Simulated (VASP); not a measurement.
These are AM05 GGA, VASP's PBE PAW potentials (set 64) (plane waves; VASP 6.6.1) values and carry that method's errors.

Input for VASP

### INCAR
```
SYSTEM = VN
PREC = Accurate
ENCUT = 520
EDIFF = 1E-6
NELM = 100
ALGO = Normal
LREAL = .FALSE.
LASPH = .TRUE.
ISMEAR = 1
SIGMA = 0.1
GGA = AM
LMAXMIX = 4
LWAVE = .FALSE.
LCHARG = .FALSE.
IBRION = 2
ISIF = 3
NSW = 60
EDIFFG = -0.01
```

File KPOINTS:
```
Automatic
0
G
 14 14 14
0 0 0
```

File POSCAR:
```
VN
1
   -0.0000000000     2.0349283914     2.0349283914
    2.0349283914     0.0000000000     2.0349283914
    2.0349283914     2.0349283914    -0.0000000000
V N
1 1
Direct
  1.0000000000   1.0000000000   1.0000000000
  0.5000000000   0.5000000000   0.5000000000
```

POTCAR, in this order: V_sv N (PBE.64 set). Program: vasp_std.

Output of the run:

OSZICAR:
```
       N       E                     dE             d eps       ncg     rms          rms(c)
DAV:   1     0.146118033812E+03    0.14612E+03   -0.10106E+04  2704   0.158E+03
DAV:   2    -0.175713227432E+02   -0.16369E+03   -0.15886E+03  2884   0.426E+02
DAV:   3    -0.250837855082E+02   -0.75125E+01   -0.73793E+01  2958   0.923E+01
DAV:   4    -0.251899799133E+02   -0.10619E+00   -0.10609E+00  3059   0.105E+01
DAV:   5    -0.251911130634E+02   -0.11332E-02   -0.11327E-02  3046   0.102E+00    0.331E+01
DAV:   6    -0.210899765004E+02    0.41011E+01   -0.30523E+01  3429   0.735E+01    0.941E+00
DAV:   7    -0.202168346577E+02    0.87314E+00   -0.71504E+00  3137   0.349E+01    0.105E+01
DAV:   8    -0.201382984762E+02    0.78536E-01   -0.10312E+00  2862   0.157E+01    0.286E+00
DAV:   9    -0.200766642475E+02    0.61634E-01   -0.16262E-01  3097   0.627E+00    0.345E-01
DAV:  10    -0.200766519265E+02    0.12321E-04   -0.84089E-03  2799   0.110E+00    0.265E-01
DAV:  11    -0.200764533277E+02    0.19860E-03   -0.50986E-04  2789   0.333E-01    0.433E-02
DAV:  12    -0.200764550972E+02   -0.17695E-05   -0.27523E-05  2774   0.544E-02    0.241E-02
DAV:  13    -0.200764536612E+02    0.14360E-05   -0.33345E-06  2660   0.223E-02    0.404E-03
DAV:  14    -0.200764536077E+02    0.53491E-07   -0.13391E-07  1367   0.529E-03
   1 F= -.20076454E+02 E0= -.20076487E+02  d E =-.200765E+02
```

OUTCAR:
```
------------------------ aborting loop because EDIFF is reached ----------------------------------------
  FORCE on cell =-STRESS in cart. coord.  units (eV):
  Direction    XX          YY          ZZ          XY          YZ          ZX
  --------------------------------------------------------------------------------------
  Total        0.0037734      0.0037734      0.0037734     -0.0000000      0.0000000      0.0000000
  in kB        0.3587278      0.3587278      0.3587278     -0.0000000      0.0000000      0.0000000
  external PRESSURE =       0.3587278 kB  Pullay stress =       0.0000000 kB
  volume of cell :       16.85
      direct lattice vectors                 reciprocal lattice vectors
     0.000000000  2.034928391  2.034928391    -0.245708892  0.245708892  0.245708892
     2.034928391  0.000000000  2.034928391     0.245708892 -0.245708892  0.245708892
     2.034928391  2.034928391  0.000000000     0.245708892  0.245708892 -0.245708892
  FREE ENERGIE OF THE ION-ELECTRON SYSTEM (eV)
  ---------------------------------------------------
  free  energy   TOTEN  =       -20.0764536077 eV

  energy  without entropy=      -20.0765544695  energy(sigma->0) =      -20.07648723

 reached required accuracy - stopping structural energy minimisation
```
(Selected blocks of OUTCAR.)

The compound is VN in the rock salt structure, which distorts at low temperature. It was relaxed first. The start is the result of an earlier pass. The run is not spin-polarised, so no magnetic state was tried. VASP warned that the highest band is occupied, so more bands are needed.
